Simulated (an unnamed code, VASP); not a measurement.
# InP (honeycomb InP monolayer) in two plane-wave programs, part 2 of 2

One calculation is typed for both programs; each brings its own data sets. How far apart do they land? Of the first pair: The structure shown is the start of the unnamed-code relaxation below; VASP solves that cell, so the two are compared at the walk's first step.

VASP 6.6.1 and the unnamed code.

So far: Set-up; the unnamed code: relaxation, PBE with D3(BJ); VASP: single point, PBE with D3(BJ), start cell, pair 1.

### 3. VASP: single point, PBE with D3(BJ), start cell, pair 1 (continued)

Level of this step: PBE with D3(BJ); plane waves and PAW (P, In_d) (VASP).

Numbers of over 12 decimals in the logs are rounded to 6 here.

OUTCAR, selected parts (step 3):

```text
ion  position               nearest neighbor table
   1  0.667  0.333  0.492-   2 2.50   2 2.50   2 2.50
   2  0.333  0.667  0.508-   1 2.50   1 2.50   1 2.50

  LATTYP: Found a hexagonal cell.
 ALAT       =     4.2500000000
 C/A-ratio  =     7.5294117647

 Subroutine GETGRP returns: Found  6 space group operations
 (whereof  6 operations were pure point group operations)

The static configuration has the point symmetry C_3v.

 Found     19 irreducible k-points:

   k-points           NKPTS =     19   k-points in BZ     NKDIM =     19   number of bands    NBANDS=     15

   dimension x,y,z NGX =    28 NGY =   28 NGZ =  210
   dimension x,y,z NGXF=    56 NGYF=   56 NGZF=  420

   ENCUT  =  400.0 eV  29.40 Ry    5.42 a.u.   6.93  6.93 52.18*2*pi/ulx,y,z

   NELECT =      18.0000    total number of electrons

 k-points in reciprocal lattice and weights: Automatic mesh
   0.00000000  0.00000000  0.00000000       0.007
   0.08333333 -0.00000000  0.00000000       0.042
   0.16666667  0.00000000  0.00000000       0.042
   0.25000000  0.00000000  0.00000000       0.042
   0.33333333  0.00000000  0.00000000       0.042
   0.41666667  0.00000000  0.00000000       0.042
   0.50000000  0.00000000  0.00000000       0.021
   0.08333333  0.08333333  0.00000000       0.042
   0.16666667  0.08333333  0.00000000       0.083
[...]
0.33333333  0.25000000  0.00000000       0.083
   0.33333333  0.33333333  0.00000000       0.014

 dipolmoment           0.000000      0.000000     -0.085632 electrons x Angstroem

 average (electrostatic) potential at core
       1 -91.6688       2-104.8424

 E-fermi :  -3.6372

 k-point     1 :       0.0000    0.0000    0.0000
  band No.  band energies     occupation
    ...
      5     -18.0196      2.00000
      6     -14.1465      2.00000
      7      -6.0830      2.00000
      8      -4.3769      2.00000
      9      -4.3769      2.00000
     10      -3.1961      0.00030
     11      -0.6213      0.00000
     12       0.5906      0.00000
     13       0.7599      0.00000
     14       0.7599      0.00000
    ...

 k-point     2 :       0.0833   -0.0000    0.0000
  band No.  band energies     occupation
    ...
      5     -18.0179      2.00000
      6     -14.0895      2.00000
      7      -6.1165      2.00000
      8      -4.9618      2.00000
      9      -4.4896      2.00000
     10      -2.6263      0.00000
     11      -0.5557      0.00000
     12       0.6255      0.00000
     13       0.6733      0.00000
     14       0.9834      0.00000
    ...

 k-point     3 :       0.1667    0.0000    0.0000
  band No.  band energies     occupation
    ...
      5     -18.0126      2.00000
      6     -13.9224      2.00000
      7      -6.5598      2.00000
      8      -5.4034      2.00000
      9      -4.7657      2.00000
     10      -1.9900      0.00000
     11      -0.4739      0.00000
     12       0.6017      0.00000
     13       0.8967      0.00000
     14       1.2269      0.00000
    ...

 Edisp (eV)   -0.25214

  Total      -0.81415    -0.81415    -0.04377     0.00000     0.00000     0.00000
  in kB      -2.60590    -2.60590    -0.14010     0.00000     0.00000     0.00000
  external pressure =       -1.78 kB  Pullay stress =        0.00 kB

  energy-cutoff  :      400.00
  volume of cell :      500.56
      direct lattice vectors                 reciprocal lattice vectors
     4.250000000  0.000000000  0.000000000     0.235294118  0.135847121  0.000000000
    -2.125000000  3.680608000  0.000000000     0.000000000  0.271694242  0.000000000
     0.000000000  0.000000000 32.000000000     0.000000000  0.000000000  0.031250000

 POSITION                                       TOTAL-FORCE (eV/Angst)
 -----------------------------------------------------------------------------------
      2.12500      1.22687     15.75000         0.000000     -0.000000      0.055962
      0.00000      2.45374     16.25000        -0.000000      0.000000     -0.055962
 -----------------------------------------------------------------------------------
    total drift:                                0.000001      0.000176     -0.001148

  FREE ENERGIE OF THE ION-ELECTRON SYSTEM (eV)
  ---------------------------------------------------
  free  energy   TOTEN  =        -7.7936222894 eV

  energy  without entropy=       -7.7936200128  energy(sigma->0) =       -7.79362115

 vacuum level on the upper side and lower side of the slab         0.510         1.500

 total charge
# of ion       s       p       d       tot
------------------------------------------
    1        1.050   1.433   0.000   2.483
    2        0.876   0.665   9.878  11.419
--------------------------------------------------
tot          1.926   2.098   9.878  13.902

[... 3 further parts left out ...]
```

### 4. Differences

Known differences besides the potentials themselves: the unnamed code cuts the interaction across the vacuum, VASP repeats the sheet with a dipole correction (LDIPOL); the cutoff is 420 eV in the unnamed code and 400 eV in VASP. Total energies have different zeros and are not compared.

Forces (eV/Å; atoms numbered as in POSCAR):

| atom | unnamed code x, y, z | VASP x, y, z |
| --- | --- | --- |
| P1 | 0.000, 0.000, 0.054 | 0.000, 0.000, 0.056 |
| In2 | 0.000, 0.000, -0.054 | 0.000, 0.000, -0.056 |

The forces differ by 1.2 meV/Å r.m.s., which is 3.8 % of the r.m.s. force of 0.032 eV/Å (both taken over all components). Where the cell holds vacuum, a pressure given here is an average over it and none of the material.

### 5. The unnamed code: relaxation, PBE with D3(BJ)

This run makes the geometry at which the two programs are then compared.

The structure compared here is the end of the unnamed-code relaxation.

This is the run of step 2 again, met here at its other cell.

### 6. VASP: single point, PBE with D3(BJ), relaxed cell, pair 2

The same cell, functional, mesh and smearing now go to VASP, with its own data sets.

INCAR reads:

```
SYSTEM = InP
PREC = Accurate
ENCUT = 400
EDIFF = 1E-06
NELM = 120
ISMEAR = -1
SIGMA = 0.05
LREAL = .FALSE.
ALGO = Normal
GGA = PE
IVDW = 12
NBANDS = 15
LORBIT = 11
LWAVE = .FALSE.
LCHARG = .FALSE.
ISIF = 2
LDIPOL = .TRUE.
IDIPOL = 3
DIPOL = 0.5 0.5 0.5
LVHAR = .TRUE.
LASPH = .TRUE.
GGA_COMPAT = .FALSE.
EFERMI = MIDGAP
NELMDL = -8
```

POSCAR reads:

```
InP
1.0
    4.2030334035      0.0000000000      0.0000000000
   -2.1015167017      3.6399337004      0.0000000000
    0.0000000000      0.0000000000     31.9999999995
P In
1 1
Direct
    0.6666666667      0.3333333333      0.4921376609
    0.3333333334      0.6666666666      0.5078623391
```

KPOINTS reads:

```
Automatic mesh
0
Gamma
12 12 1
0 0 0
```

Potentials, in the order of the species: P and In_d (PBE family, release 64).

Launch:

```console
> mpirun -np 1 vasp_std
```

Output:

```text
[... set-up lines as in an earlier step ...]
 entering main loop
       N       E                     dE             d eps       ncg     rms          rms(c)
DAV:   1     0.936724253471E+02    0.93672E+02   -0.57626E+03   722   0.643E+02
DAV:   2     0.795384247454E+00   -0.92877E+02   -0.91233E+02   668   0.205E+02
DAV:   3    -0.797862827519E+01   -0.87740E+01   -0.87267E+01   752   0.656E+01
DAV:   4    -0.821123942413E+01   -0.23261E+00   -0.23172E+00   780   0.136E+01
[...]
DAV:  25    -0.754388630395E+01   -0.14549E-05   -0.24607E-08   600   0.580E-04    0.445E-04
DAV:  26    -0.754388738857E+01   -0.10846E-05   -0.19748E-08   530   0.742E-04    0.283E-04
DAV:  27    -0.754388779830E+01   -0.40973E-06   -0.11803E-08   467   0.333E-04
   1 F= -.78027014E+01 E0= -.78027013E+01  d E =-.364306E-06
```

From OUTCAR (step 6):

```text
 Edisp (eV)   -0.25881

  Total      -0.03814    -0.03814    -0.01710    -0.00000     0.00000     0.00000
  in kB      -0.12481    -0.12481    -0.05595    -0.00000     0.00000     0.00000
  external pressure =       -0.10 kB  Pullay stress =        0.00 kB

 POSITION                                       TOTAL-FORCE (eV/Angst)
 -----------------------------------------------------------------------------------
      2.10152      1.21331     15.74841        -0.000000      0.000000      0.002592
      0.00000      2.42662     16.25159         0.000000     -0.000000     -0.002592
 -----------------------------------------------------------------------------------
    total drift:                                0.000001     -0.000001     -0.001103

  FREE ENERGIE OF THE ION-ELECTRON SYSTEM (eV)
  ---------------------------------------------------
  free  energy   TOTEN  =        -7.8027014464 eV

  energy  without entropy=       -7.8027010821  energy(sigma->0) =       -7.80270126

[... 1 part as in an earlier step ...]

[... 2 further parts left out ...]
[key lines of the parts left out:]
E-fermi :  -3.5231
```

### 7. Comparison

The two programs side by side:

| quantity | unnamed code | VASP | difference |
| --- | --- | --- | --- |
| gap on the k mesh (eV) | 1.139 | 1.153 | -0.013 |

The largest component of a force difference here is 3 meV/Å. A gap on the mesh is an upper bound, since the band edges may lie between its points. Where the cell holds vacuum, a pressure given here is an average over it and none of the material.

### 8. Results

```
r.m.s. force difference (single point, PBE with D3(BJ), start cell, pair 1)           : 1.2 meV/Å
difference in gap on the k mesh (single point, PBE with D3(BJ), relaxed cell, pair 2) : -0.013 eV
```

**Reading.** The difference in gap on the k mesh is -0.013 eV (single point, PBE with D3(BJ), relaxed cell, pair 2), within the 0.08 eV picked in this series as the mark of a large difference. Such differences can come from data sets, numerical settings and the points named under the comparisons, not from the functional's error against experiment.

[Lines on the potential files, build, host, timing and source positions are cut from VASP's logs without a mark.]

[Logs are printed without paths, hosts, clocks, repeated set-up lines and the standing remarks that a program may print on its own settings, such as how far it seeks lower states.]

[Hosts, paths, dates, database ids (printed as entryN), source tags and the programs' standing remarks are cut or masked in the printed files.]

[VASP runs that did not converge can be left out without a line of their own.]
